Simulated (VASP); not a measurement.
# Si (P6_3/mmc) in VASP: notebook

Runs on Si. Level: PBE. Tasks: single point.

All numbers are computed with VASP 6.6.1; they aren't measurements. Logs are shortened: lines on timing, memory, paths and dates and some standing lists are left out, and cuts for length are marked.

## (1) The cell of the first run

It takes space group P6_3/mmc (No. 194, hexagonal). The conventional cell has a = 3.141 Å, b = 3.141 Å, c = 3.375 Å, α = 90.00°, β = 90.00°, γ = 120.00°. Si (site symmetry -6m2) has 5 Si at 1.69 to 1.81 Å within 2.2 Å. Si (site symmetry -6m2) has 3 Si at 1.81 Å within 2.4 Å.

## (2) Single point, PBE

The input, INCAR:

```
ALGO = Normal
EDIFF = 1E-6
ENCUT = 520
GGA = PE
ISIF = 2
ISMEAR = -1
LASPH = T
LCHARG = T
LELF = T
LREAL = F
LVHAR = T
LWAVE = F
NBANDS = 16
NELM = 60
PREC = Accurate
SIGMA = 0.08
```

The input, KPOINTS:

```
k-points
0
Gamma
  14 14 5
```

The input, POSCAR:

```
Si
1.0
    3.1412556635      0.0000000000      0.0000000000
   -1.5706278318      2.7204072044      0.0000000000
    0.0000000000      0.0000000000      3.3745693752
Si
4
Direct
    0.0000000000      0.0000000000      0.2500000000
    0.0000000000      0.0000000000      0.7500000000
    0.3333333333      0.6666666667      0.2500000000
    0.6666666667      0.3333333333      0.7500000000
```

Potentials or basis: VASP PAW PBE potentials, release 64 (Si).

On the command line:

```console
$ cat potpaw_PBE.64/Si/POTCAR > POTCAR
$ mpirun -np 1 vasp_std > vasp.out
```

OUTCAR:

```text
EDIFF = 1E-6
   ENCUT = 520
   GGA = PE
   ISIF = 2
   ISMEAR = -1
   LASPH = T
   LREAL = F
   NELM = 60
   PREC = Accurate

 ion  position               nearest neighbor table
   1  0.000  0.000  0.250-   2 1.69   2 1.69   3 1.81   3 1.81   3 1.81   4 2.48   4 2.48   4 2.48
                             4 2.48   4 2.48   4 2.48
   2  0.000  0.000  0.750-   1 1.69   1 1.69   4 1.81   4 1.81   4 1.81   3 2.48   3 2.48   3 2.48
                             3 2.48   3 2.48   3 2.48
   3  0.333  0.667  0.250-   1 1.81   1 1.81   1 1.81   4 2.48   4 2.48   4 2.48   4 2.48   2 2.48
                             2 2.48   2 2.48   2 2.48   2 2.48   2 2.48   4 2.48   4 2.48
   4  0.667  0.333  0.750-   2 1.81   2 1.81   2 1.81   3 2.48   3 2.48   3 2.48   3 2.48   1 2.48
                             1 2.48   1 2.48   1 2.48   1 2.48   1 2.48   3 2.48   3 2.48

  LATTYP: Found a hexagonal cell.
 ALAT       =     3.1412556635
 C/A-ratio  =     1.0742740282

  Lattice vectors:

 A1 = (   3.1412556635,   0.0000000000,   0.0000000000)
 A2 = (  -1.5706278318,   2.7204072044,   0.0000000000)
 A3 = (   0.0000000000,   0.0000000000,   3.3745693752)

Analysis of symmetry for initial positions (statically):
=====================================================================
 Subroutine PRICEL returns:
 Original cell was already a primitive cell.

 Routine SETGRP: Setting up the symmetry group for a
 hexagonal supercell.

 Subroutine GETGRP returns: Found 24 space group operations
 (whereof 12 operations were pure point group operations)
 out of a pool of 24 trial point group operations.

The static configuration has the point symmetry D_3d.
 The point group associated with its full space group is D_6h.

Analysis of symmetry for dynamics (positions and initial velocities):
=====================================================================
 Subroutine PRICEL returns:
 Original cell was already a primitive cell.

 Routine SETGRP: Setting up the symmetry group for a
 hexagonal supercell.

 Subroutine GETGRP returns: Found 24 space group operations
 (whereof 12 operations were pure point group operations)
 out of a pool of 24 trial point group operations.

The dynamic configuration has the point symmetry D_3d.
 The point group associated with its full space group is D_6h.

 Subroutine INISYM returns: Found 24 space group operations
 (whereof 12 operations are pure point group operations),
 and found     1 'primitive' translations

----------------------------------------------------------------------------------------

                                     Primitive cell

  volume of cell :      28.8374

  direct lattice vectors                    reciprocal lattice vectors
     3.141255663  0.000000000  0.000000000     0.318344034  0.183796014  0.000000000
    -1.570627832  2.720407204  0.000000000     0.000000000  0.367592028  0.000000000
     0.000000000  0.000000000  3.374569375     0.000000000  0.000000000  0.296334106

  length of vectors
     3.141255663  3.141255664  3.374569375     0.367592028  0.367592028  0.296334106

  position of ions in fractional coordinates (direct lattice)
     0.000000000  0.000000000  0.250000000
     0.000000000  0.000000000  0.750000000
     0.333333333  0.666666667  0.250000000
     0.666666667  0.333333333  0.750000000

  ion indices of the primitive-cell ions
   primitive index   ion index
                 1           1
                 2           2
                 3           3
                 4           4

----------------------------------------------------------------------------------------

 KPOINTS: k-points

Automatic generation of k-mesh.
 Grid dimensions read from file:
 generate k-points for:   14   14    5

 Generating k-lattice:

  Cartesian coordinates                     Fractional coordinates (reciprocal lattice)
     0.022738860  0.013128287  0.000000000     0.071428571  0.000000000  0.000000000
     0.000000000  0.026256573  0.000000000     0.000000000  0.071428571  0.000000000
     0.000000000  0.000000000  0.059266821     0.000000000  0.000000000  0.200000000

  Length of vectors
     0.026256573  0.026256573  0.059266821

  Shift w.r.t. Gamma in fractional coordinates (k-lattice)
     0.000000000  0.000000000  0.000000000

 Subroutine IBZKPT returns following result:
 ===========================================

 Found     72 irreducible k-points:

 Following reciprocal coordinates:
            Coordinates               Weight
  0.000000  0.000000  0.000000      1.000000
  0.071429  0.000000  0.000000      6.000000
  0.142857  0.000000  0.000000      6.000000
  0.214286  0.000000  0.000000      6.000000
  0.285714  0.000000  0.000000      6.000000
  0.357143  0.000000  0.000000      6.000000
[... 16 lines left out ...]
  0.285714  0.285714  0.000000      6.000000
  0.357143  0.285714  0.000000      6.000000
 [... further k-points ...]
   k-points           NKPTS =     72   k-points in BZ     NKDIM =     72   number of bands    NBANDS=     16
   number of dos      NEDOS =    301   number of ions     NIONS =      4
   total plane-waves  NPLWV =  16128
   dimension x,y,z NGX =    24 NGY =   24 NGZ =   28
   dimension x,y,z NGXF=    48 NGYF=   48 NGZF=   56
   ions per type =               4
   NGX,Y,Z   is equivalent  to a cutoff of  12.70, 12.70, 13.79 a.u.
   NGXF,Y,Z  is equivalent  to a cutoff of  25.40, 25.40, 27.59 a.u.
 SYSTEM =  unknown system
   PREC   = accura    normal or accurate (medium, high low for compatibility)
   ISTART =      0    job   : 0-new  1-cont  2-samecut
   ICHARG =      2    charge: 1-file 2-atom 10-const
   ISPIN  =      1    spin polarized calculation?
   LNONCOLLINEAR =      F non collinear calculations
   LSORBIT =      F    spin-orbit coupling
   LASPH  =      T    aspherical Exc in radial PAW
   ENCUT  =  520.0 eV  38.22 Ry    6.18 a.u.   5.84  5.84  6.27*2*pi/ulx,y,z
   NELM   =     60;   NELMIN=  2; NELMDL= -5     # of ELM steps
   EDIFF  = 0.1E-05   stopping-criterion for ELM
   LREAL  =      F    real-space projection
   EDIFFG = 0.1E-04   stopping-criterion for IOM
   NSW    =      0    number of steps for IOM
   IBRION =     -1    ionic relax: 0-MD 1-quasi-New 2-CG
   NFREE  =      0    steps in history (QN), initial steepest desc. (CG)
   ISIF   =      2    stress and relaxation
   ISYM   =      2    0-nonsym 1-usesym 2-fastsym
   POTIM  = 0.5000    time-step for ionic-motion
   TEBEG  =    0.0;   TEEND  =   0.0 temperature during run
   PSTRESS=    0.0 pullay stress
   NELECT =      16.0000    total number of electrons
   NUPDOWN=      -1.0000    fix difference up-down
   EMIN   =  10.00;   EMAX   =-10.00  energy-range for DOS
   EFERMI =   0.00;   METHOD = LEGACY
   ISMEAR =    -1;   SIGMA  =   0.08  broadening in eV -4-tet -1-fermi 0-gaus
   EFERMI_NEDOS =   21; number of points for ismear=-14 and -15
   IALGO  =     38    algorithm
   IMIX   =      4    mixing-type and parameters
     AMIX     =   0.40;   BMIX     =  1.00
     AMIX_MAG =   1.60;   BMIX_MAG =  1.00
  volume/ion in A,a.u.               =       7.21        48.65
  Fermi-wavevector in a.u.,A,eV,Ry     =   1.345229  2.542115 24.621671  1.809642
  Thomas-Fermi vector in A             =   2.473159
   LORBIT       =      0    0 simple, 1 ext, 2 COOP (PROOUT), +10 PAW based schemes
   GGA     = PE    functional components
   LHFCALC =     F    Hartree Fock is set to
   AEXX    =    0.0000 exact exchange contribution
   IVDW    =     0    specifies the selected vdW correction
   LEPSILON=     F    determine dielectric tensor
   LRPA    =     F    only Hartree local field effects (RPA)
 non-spin polarized calculation
  energy-cutoff  :      520.00
  volume of cell :       28.84
 maximum number of plane-waves:       788
 NGX is ok and might be reduce to    24
   NGX = 11   NGY = 11   NGZ = 13

 number of electron      15.9999999 magnetization

 Free energy of the ion-electron system (eV)
  ---------------------------------------------------
  ext. energy  EPLUGINS =         0.00000000
  ---------------------------------------------------
  free energy    TOTEN  =        10.80008057 eV

  energy without entropy =       10.82312362  energy(sigma->0) =       10.81160209

 E-fermi :  21.5101     XC(G=0): -14.1188

 val. band max:       21.4787499089   @ k =   0.2143   0.2143   0.4000
 cond. band min:      21.5244732810   @ k =   0.3571   0.2143   0.4000
 fundamental gap:      0.0457233721
 Fermi energy:        21.5101151709

 k-point     1 :       0.0000    0.0000    0.0000
  band No.  band energies     occupation
      1      -0.2629      2.00000
      2      10.2874      2.00000
      3      13.4774      2.00000
      4      15.0988      2.00000
      5      15.0988      2.00000
      6      17.2231      2.00000
[... 8 lines left out ...]
     15      28.7094      0.00000
     16      28.7094      0.00000

 k-point     2 :       0.0714    0.0000    0.0000
  band No.  band energies     occupation
      1      -0.1659      2.00000
      2      10.3675      2.00000
      3      13.5723      2.00000
      4      14.2559      2.00000
      5      14.6753      2.00000
      6      17.2841      2.00000
[... 8 lines left out ...]
     15      28.9545      0.00000
     16      29.2062      0.00000

 k-point     3 :       0.1429    0.0000    0.0000
  band No.  band energies     occupation
      1       0.1243      2.00000
      2      10.6072      2.00000
      3      12.6191      2.00000
      4      13.8561      2.00000
      5      13.9483      2.00000
      6      17.0161      2.00000
[... 8 lines left out ...]
     15      29.3242      0.00000
     16      30.2471      0.00000

 k-point     4 :       0.2143    0.0000    0.0000
  band No.  band energies     occupation
      1       0.6050      2.00000
      2      10.8338      2.00000
      3      11.0032      2.00000
      4      13.2763      2.00000
      5      14.3246      2.00000
      6      16.5240      2.00000
[... 8 lines left out ...]
     15      29.8070      0.00000
     16      31.4983      0.00000

 k-point     5 :       0.2857    0.0000    0.0000
  band No.  band energies     occupation
      1       1.2706      2.00000
      2       9.0836      2.00000
      3      11.5476      2.00000
      4      12.7336      2.00000
      5      14.9700      2.00000
      6      16.0357      2.00000
[... 8 lines left out ...]
     15      31.6253      0.00000
     16      32.7725      0.00000

 k-point     6 :       0.3571    0.0000    0.0000
  band No.  band energies     occupation
      1       2.1097      2.00000
      2       7.4443      2.00000
      3      12.2178      2.00000
      4      12.3400      2.00000
      5      15.6084      2.00000
      6      15.8261      2.00000
[... 8 lines left out ...]
     15      33.3299      0.00000
     16      34.1279      0.00000
[... 267 lines left out ...]
 k-point    21 :       0.2857    0.2143    0.0000
  band No.  band energies     occupation
      1       3.1965      2.00000
      2       7.1843      2.00000
      3       8.7196      2.00000
      4      13.0454      2.00000
      5      16.8454      2.00000
      6      17.1502      2.00000
[... 8 lines left out ...]
     15      32.7885      0.00000
     16      33.8439      0.00000

 k-point    22 :       0.3571    0.2143    0.0000
  band No.  band energies     occupation
      1       4.1357      2.00000
      2       5.9825      2.00000
      3       8.4829      2.00000
      4      13.6209      2.00000
      5      16.3799      2.00000
      6      17.8566      2.00000
[... 8 lines left out ...]
     15      33.8808      0.00000
     16      34.9632      0.00000

 k-point    23 :       0.2857    0.2857    0.0000
  band No.  band energies     occupation
      1       4.1088      2.00000
      2       6.7081      2.00000
      3       7.5426      2.00000
      4      13.6386      2.00000
      5      16.8423      2.00000
      6      17.7808      2.00000
[... 8 lines left out ...]
     15      33.8209      0.00000
     16      34.8769      0.00000

 k-point    24 :       0.3571    0.2857    0.0000
  band No.  band energies     occupation
      1       4.7238      2.00000
      2       6.1929      2.00000
      3       7.1931      2.00000
      4      13.9263      2.00000
      5      16.6977      2.00000
      6      17.5722      2.00000
[... 8 lines left out ...]
     15      34.6662      0.00000
     16      34.7925      0.00000

 [... further k-points ...]
[... 5 lines left out ...]
  --------------------------------------------------------------------------------------
  -------------------------------------------------------------------------------------
  Total       82.5589318     82.5589318     82.3963306     -0.0000000     -0.0000000      0.0000000
  in kB     4586.8980342   4586.8980343   4577.8640610     -0.0000001     -0.0000000      0.0000000
  external PRESSURE =    4583.8867099 kB  Pullay stress =       0.0000000 kB

 VOLUME and BASIS-vectors are now :
 -----------------------------------------------------------------------------
  energy-cutoff  :      520.00
  volume of cell :       28.84
      direct lattice vectors                 reciprocal lattice vectors
     3.141255663  0.000000000  0.000000000     0.318344034  0.183796014  0.000000000
    -1.570627832  2.720407204  0.000000000     0.000000000  0.367592028  0.000000000
     0.000000000  0.000000000  3.374569375     0.000000000  0.000000000  0.296334106

 POSITION                                       TOTAL-FORCE (eV/Angst)
 -----------------------------------------------------------------------------------
      0.00000      0.00000      0.84364        -0.000000      0.000000      0.000000
      0.00000      0.00000      2.53093         0.000000     -0.000000     -0.000000
     -0.00000      1.81360      0.84364        -0.000000      0.000000     -0.000000
      1.57063      0.90680      2.53093         0.000000     -0.000000      0.000000
 -----------------------------------------------------------------------------------
    total drift:                               -0.000000      0.000000      0.000000

  FREE ENERGIE OF THE ION-ELECTRON SYSTEM (eV)
  ---------------------------------------------------
  free  energy   TOTEN  =        10.8000805693 eV

  energy  without entropy=       10.8231236189  energy(sigma->0) =       10.81160209
```

It took 22 s on 1 thread of Intel Xeon 6975P-C, shared host; peak memory 0.15 GiB.

Results:

| Property | Result |
| --- | --- |
| Free energy | 10.8001 eV |
| Pressure | 458.4 GPa |
| Band gap on the k mesh | zero (band 8 reaches 24.15 eV, above the bottom of band 9 at 19.89 eV) |

Stress tensor (GPa, compression positive):
```
458.69   0.00   0.00
  0.00 458.69   0.00
  0.00   0.00 457.79
```

Caveat: the k points lie up to 0.37 Å⁻¹ apart.

## (3) Single point, PBE

The input, INCAR:

```
PREC = Accurate ; ENCUT = 520
EDIFF = 1E-7 ; ISMEAR = -1
SIGMA = 0.08 ; LREAL = False
LASPH = True ; NELM = 80
ALGO = Normal ; ISIF = 2
LWAVE = False ; LCHARG = False
GGA = PE ; NBANDS = 11
```

The input, KPOINTS:

```
Automatic mesh
0
Gamma
  20 20 11
```

The input, POSCAR:

```
Si
1.0
    2.0606383311      0.0000000000      0.0000000000
   -1.0303191656      1.7845651428      0.0000000000
    0.0000000000      0.0000000000      3.4004600213
Si
2
Direct
    0.3333333333      0.6666666667      0.2500000000
    0.6666666667      0.3333333333      0.7500000000
```

Potentials or basis: VASP PAW PBE potentials, release 64 (Si).

On the command line:

```console
$ cat potpaw_PBE.64/Si/POTCAR > POTCAR
$ mpirun -np 1 vasp_std > vasp.out
```

Run time: 19 s. Hardware: 1 thread of Intel Xeon 6975P-C, shared host; peak memory 0.14 GiB.

It converged, with:

| Property | Result |
| --- | --- |
| Free energy | 1.2662 eV |
| Pressure | 457.9 GPa |
| Band gap on the k mesh | zero (band 4 reaches 39.47 eV, above the bottom of band 5 at 21.83 eV) |

Stress tensor (GPa, compression positive):
```
458.06   0.00   0.00
  0.00 458.06   0.00
  0.00   0.00 457.62
```

Levels at points of the mesh, in eV from the Fermi level:
```tsv
k point	band 1	band 2	band 3	band 4	band 5	band 6	band 7	band 8	band 9
(0.00, 0.00, 0.00)	-23.94	-13.27	-10.92	14.35	14.35	15.10	16.24	16.24	23.01
(0.50, 0.00, 0.00)	-13.77	-12.93	-3.55	-3.26	-1.03	-0.85	7.92	14.19	14.32
```

## (4) Single point, PBE

The input, INCAR:

```
SYSTEM = Si
PREC     = Accurate       ! precision mode
ENCUT    = 520            ! plane-wave cutoff, eV
EDIFF    = 1E-7           ! SCF threshold, eV
ISMEAR   = -1             ! smearing method
SIGMA    = 0.08           ! smearing width, eV
LREAL    = .False.        ! projectors in reciprocal space
LASPH    = .True.         ! aspherical terms in the spheres
NELM     = 60             ! most SCF steps
ALGO     = Normal         ! electronic algorithm
ISIF     = 2              ! what is computed and relaxed
LWAVE    = .False.        ! write WAVECAR
LCHARG   = .False.        ! write CHGCAR
GGA      = PE             ! functional
NBANDS   = 11             ! bands
```

The input, KPOINTS:

```
regular mesh
0
Gamma
  20 20 11
  0 0 0
```

The input, POSCAR:

```
Si
1.0
    2.0602570597      0.0000000000      0.0000000000
   -1.0301285298      1.7842349520      0.0000000000
    0.0000000000      0.0000000000      3.4005054495
Si
2
Direct
    0.3333333333      0.6666666667      0.2500000000
    0.6666666667      0.3333333333      0.7500000000
```

On the command line:

```console
$ cat potpaw_PBE.64/Si/POTCAR > POTCAR
$ mpirun -np 1 vasp_std > vasp.out
```

It took 20 s on 1 thread of Intel Xeon 6975P-C, shared host; peak memory 0.14 GiB.

The run converged. Its results:

```
Free energy            : 1.2789 eV
Pressure               : 458.5 GPa
Band gap on the k mesh : zero (band 4 reaches 39.48 eV, above the bottom of band 5 at 21.84 eV)
```

Stress tensor (GPa, compression positive):
```
458.73   0.00   0.00
  0.00 458.73   0.00
  0.00   0.00 457.91
```

Levels at points of the mesh, in eV from the Fermi level:
```
           k point  band 1  band 2  band 3  band 4  band 5  band 6  band 7  band 8
(0.00, 0.00, 0.00)  -23.95  -13.27  -10.93   14.36   14.36   15.09   16.24   16.24
(0.50, 0.00, 0.00)  -13.78  -12.93   -3.55   -3.26   -1.03   -0.85    7.93   14.19
```

## (5) The runs side by side

```csv
cell,k mesh,gap on the mesh (eV),pressure (GPa)
"a = 3.141, b = 3.141, c = 3.375 Å, angles 90.0, 90.0, 120.0°, 4 atoms",14 × 14 × 5,none,458.4
"a = 2.061, b = 2.061, c = 3.400 Å, angles 90.0, 90.0, 120.0°, 2 atoms",20 × 20 × 11,none,457.9
"a = 2.060, b = 2.060, c = 3.401 Å, angles 90.0, 90.0, 120.0°, 2 atoms",20 × 20 × 11,none,458.5
```

Alike in all rows: task single point; level PBE; potentials or basis VASP PAW PBE potentials, release 64 (Si); no spin polarisation; cutoff (eV) 520; smearing fermi-dirac 0.08 eV.

Caveats: some runs use coarse meshes.

Total energies depend on the potentials used, so only differences within one code and one set of settings carry meaning.
